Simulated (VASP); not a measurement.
Bulk ZnSe (zinc blende) strained as in a (110) film, with no surfaces in the cell: uniaxial strain along the in-plane [001] axis, the other in-plane axis held fixed, normal axis and ions relaxed with PBEsol. Gaps from mBJ in VASP (PAW), over mesh and path in the film cell's folded zone.

```json
[
 {"strain (%)": "-1", "gap (eV)": "2.817"},
 {"strain (%)": "+1", "gap (eV)": "2.799"}
]
```

### Question
Take the line through the two rows and predict the gap at +2 %.

### Answer
The slope is -0.009 eV per cent, which gives 2.808 + (-0.009)(+2) = 2.79 eV. The run gave 2.75 eV, -0.04 eV from the line.

The compound is ZnSe in the zinc blende structure.
